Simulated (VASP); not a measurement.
TlBr (CsCl type) relaxed at rising pressure, in one space group throughout; other phases were not tried. The pressures are those reached. Calculation: LDA (Ceperley-Alder, Perdew-Zunger), VASP's LDA PAW potentials (set 64) (plane waves; VASP).

```
P (GPa)  V (Å³/atom)    k-mesh
-------  -----------  --------
-0.04         28.367     7×7×7
5.02          25.331     7×7×7
9.99          23.540     7×7×7
19.99         21.217     8×8×8
29.97         19.711  11×11×11
```

A change of mesh leaves a small step in the series.

Question: Fit an equation of state and predict the volume at 44.88 GPa.

Answer: Least squares on the third-order Birch-Murnaghan form, P = (3B0/2)(y⁷ − y⁵)[1 + (3/4)(B′ − 4)(y² − 1)] with y = (V0/V)^(1/3), gives V0 = 28.325 Å³/atom, B0 = 35 GPa and B′ = 4.7, and so 18.157 Å³/atom. The run gave 18.140 Å³/atom, -0.1 % from the fit.

Pressures at which the relaxation failed are left out.

The compound is TlBr in the CsCl type structure.
